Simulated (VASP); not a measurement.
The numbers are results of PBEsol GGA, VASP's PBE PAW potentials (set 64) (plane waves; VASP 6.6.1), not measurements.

VASP ran on this input.

INCAR:
```
SYSTEM = NiSb
PREC = Accurate; ENCUT = 500; LREAL = F
LASPH = T
EDIFF = 1E-6; NELM = 100; ALGO = Normal
LMAXMIX = 4
ISMEAR = 1; SIGMA = 0.1
GGA = PS
IBRION = 2; NSW = 40; ISIF = 3
EDIFFG = -0.02; PSTRESS = 200
LWAVE = F; LCHARG = F
```

### KPOINTS
```
Automatic mesh
0
Gamma
9 9 6
0 0 0
```

POSCAR:
```
NiSb
1
    1.8834396582    -3.2622133448     0.0000000000
    1.8834396582     3.2622133448     0.0000000000
    0.0000000000     0.0000000000     4.8835408705
Ni Sb
2 2
Direct
  1.0000000000   0.0000000000   0.5000000000
  1.0000000000   0.0000000000   0.0000000000
  0.3333330000   0.6666670000   0.2500000000
  0.6666670000   0.3333330000   0.7500000000
```

POTCAR, in this order: Ni Sb (PBE.64 set). Program: vasp_std.

Unless said otherwise, spin-orbit coupling is left out, though it shifts the bands of the heavy elements here.

Q: What does the run give for the energy per atom (σ→0) and band gap (on the k-mesh)?

A: 
- energy per atom (σ→0) = -5.570 eV/atom
- band gap (on the k-mesh) = none (metal, semimetal or under 0.01 eV)

File OSZICAR:
```
...
DAV:   8    -0.223428487967E+02   -0.25062E-01   -0.12402E+00  2225   0.851E+00    0.252E+00
DAV:   9    -0.222806858308E+02    0.62163E-01   -0.22127E-01  2022   0.892E+00    0.620E-01
DAV:  10    -0.222813339674E+02   -0.64814E-03   -0.93355E-03  1929   0.855E-01    0.446E-01
DAV:  11    -0.222807639071E+02    0.57006E-03   -0.42098E-04  2188   0.191E-01    0.146E-01
DAV:  12    -0.222805627570E+02    0.20115E-03   -0.48063E-04  2569   0.389E-01    0.228E-02
DAV:  13    -0.222805656603E+02   -0.29033E-05   -0.71696E-05  2141   0.682E-02    0.302E-02
DAV:  14    -0.222805655074E+02    0.15295E-06   -0.14437E-06  1104   0.166E-02
   1 F= -.14789419E+02 E0= -.14789865E+02  d E =-.147894E+02
```

The compound is NiSb in the NiAs type structure. It was relaxed first under an external pressure of 20 GPa. The run is not spin-polarised, so no magnetic state was tried. With PSTRESS set, F and E0 in the last line of OSZICAR include the pressure-volume term, while the energy per atom above leaves it out.
